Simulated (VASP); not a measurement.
All values below come from LDA (Ceperley-Alder, Perdew-Zunger), VASP's LDA PAW potentials (set 64) (plane waves; VASP 6.6.1).

A VASP calculation is set up with these files.

**KPOINTS**
```
Automatic mesh
0
Gamma
8 8 5
0 0 0
```

INCAR:
```
! general
SYSTEM  =SiC
PREC    =Accurate
ENCUT   =520
LREAL   =.FALSE.
LASPH   =.TRUE.

! electronic loop
EDIFF   =1E-8
NELM    =100
ALGO    =Normal

! smearing
ISMEAR  =0
SIGMA   =0.01

! ions
IBRION  =8
NSW     =1

! output
LWAVE   =.FALSE.
LCHARG  =.FALSE.

! other
LEPSILON=.TRUE.
```

POSCAR:
```
SiC
1
    3.0580584426     0.0000000000     0.0000000000
   -1.5290292213     2.6483565548     0.0000000000
    0.0000000000     0.0000000000     5.0199070266
Si C
2 2
Direct
  0.3333330000   0.6666670000   0.4995705109
  0.6666670000   0.3333330000   0.9995705109
  0.3333330000   0.6666670000   0.8754294891
  0.6666670000   0.3333330000   0.3754294891
```

POTCAR, in this order: Si C (LDA.64 set). Program: vasp_std.

Output

OUTCAR:
```


 HEAD OF MICROSCOPIC STATIC DIELECTRIC TENSOR (INDEPENDENT PARTICLE, excluding Hartree and local field effects)
 ------------------------------------------------------
           7.344261     0.000000     0.000000
           0.000000     7.344262     0.000000
           0.000000     0.000000     7.601226
 ------------------------------------------------------

 MACROSCOPIC STATIC DIELECTRIC TENSOR (including local field effects in DFT)
 ------------------------------------------------------
           7.009602     0.000000     0.000000
           0.000000     7.009603     0.000000
          -0.000000     0.000000     7.281082
 ------------------------------------------------------

 PIEZOELECTRIC TENSOR (including local field effects)  for field in x, y, z        (e  Angst)
          XX          YY          ZZ          XY          YZ          ZX
  --------------------------------------------------------------------------------
  x    -0.00000    -0.00000     0.00000     0.00000     0.00000     1.51237
  y     0.00000    -0.00000     0.00000     0.00000     1.51237     0.00000
  z     1.19372     1.19372    -2.04888     0.00000     0.00000     0.00000

 PIEZOELECTRIC TENSOR (including local field effects)  for field in x, y, z        (C/m^2)
          XX          YY          ZZ          XY          YZ          ZX
  --------------------------------------------------------------------------------
  x    -0.00000    -0.00000     0.00000     0.00000     0.00000     0.59601
  y     0.00000    -0.00000     0.00000     0.00000     0.59601     0.00000
  z     0.47043     0.47043    -0.80744     0.00000     0.00000     0.00000

 BORN EFFECTIVE CHARGES (including local field effects) (in |e|, cummulative output)
 ---------------------------------------------------------------------------------
 ion    1
    1     2.68142     0.00000     0.00000
    2     0.00000     2.68142     0.00000
    3     0.00000     0.00000     2.87582
 ion    2
    1     2.68142     0.00000     0.00000
    2     0.00000     2.68142    -0.00000
    3     0.00000     0.00000     2.87582
 ion    3
    1    -2.68142     0.00000     0.00000
    2    -0.00000    -2.68142     0.00000
    3     0.00000     0.00000    -2.87582
 ion    4
    1    -2.68142     0.00000    -0.00000
    2    -0.00000    -2.68142    -0.00000
    3     0.00000     0.00000    -2.87582

   1 f  =   25.153131 THz   158.041786 2PiTHz  839.018151 cm-1   104.024946 meV

   2 f  =   23.980046 THz   150.671076 2PiTHz  799.888250 cm-1    99.173459 meV

   3 f  =   23.980044 THz   150.671061 2PiTHz  799.888172 cm-1    99.173449 meV

   4 f  =   23.050160 THz   144.828429 2PiTHz  768.870588 cm-1    95.327761 meV

   5 f  =   22.974019 THz   144.350019 2PiTHz  766.330787 cm-1    95.012866 meV

   6 f  =   22.974017 THz   144.350005 2PiTHz  766.330713 cm-1    95.012856 meV

   7 f  =   17.905102 THz   112.501075 2PiTHz  597.249919 cm-1    74.049519 meV

   8 f  =    7.726643 THz    48.547932 2PiTHz  257.733078 cm-1    31.954815 meV

   9 f  =    7.726643 THz    48.547927 2PiTHz  257.733053 cm-1    31.954812 meV

  10 f/i=    0.001163 THz     0.007308 2PiTHz    0.038799 cm-1     0.004810 meV

  11 f/i=    0.001163 THz     0.007308 2PiTHz    0.038799 cm-1     0.004810 meV

  12 f/i=    0.002426 THz     0.015244 2PiTHz    0.080928 cm-1     0.010034 meV

 MACROSCOPIC STATIC DIELECTRIC TENSOR IONIC CONTRIBUTION
 ------------------------------------------------------
           3.233247    -0.000000    -0.000000
          -0.000000     3.233248    -0.000000
          -0.000000    -0.000000     4.024964
 ------------------------------------------------------

 ELASTIC MODULI CONTR FROM IONIC RELAXATION (kBar)
 Direction    XX          YY          ZZ          XY          YZ          ZX
 --------------------------------------------------------------------------------
 XX        -500.9679    260.1360    226.9996      0.0000      0.0000     -0.0000
 YY         260.1360   -500.9681    226.9996     -0.0000     -0.0000      0.0000
 ZZ         226.9996    226.9996   -427.9234      0.0000     -0.0000     -0.0000
 XY           0.0000     -0.0000      0.0000   -380.5520      0.0000     -0.0000
 YZ           0.0000      0.0000     -0.0000      0.0000   -130.0848      0.0000
 ZX          -0.0000      0.0000     -0.0000     -0.0000      0.0000   -140.2918
 --------------------------------------------------------------------------------

 PIEZOELECTRIC TENSOR IONIC CONTR  for field in x, y, z        (C/m^2)
          XX          YY          ZZ          XY          YZ          ZX
  --------------------------------------------------------------------------------
  x    -0.00000     0.00000    -0.00000    -0.00000     0.00000    -0.63374
  y     0.00000     0.00000    -0.00000     0.00000    -0.61025     0.00000
  z    -0.65508    -0.65508     1.23491    -0.00000     0.00000     0.00000
```
(Selected blocks of OUTCAR.)

The structure comes from a computed database's SiC entry (P6_3mc); how it stands against other phases isn't given here. It was relaxed first. By the crystal's symmetry, the ionic YZ and ZX shear terms should be equal, in the elastic table (-130 and -140 kBar) as in the piezoelectric one (-0.610 and -0.634 C/m^2). Their differences are numerical error, and since the ionic and electronic shear piezoelectric terms nearly cancel, their small sum isn't reliable here.
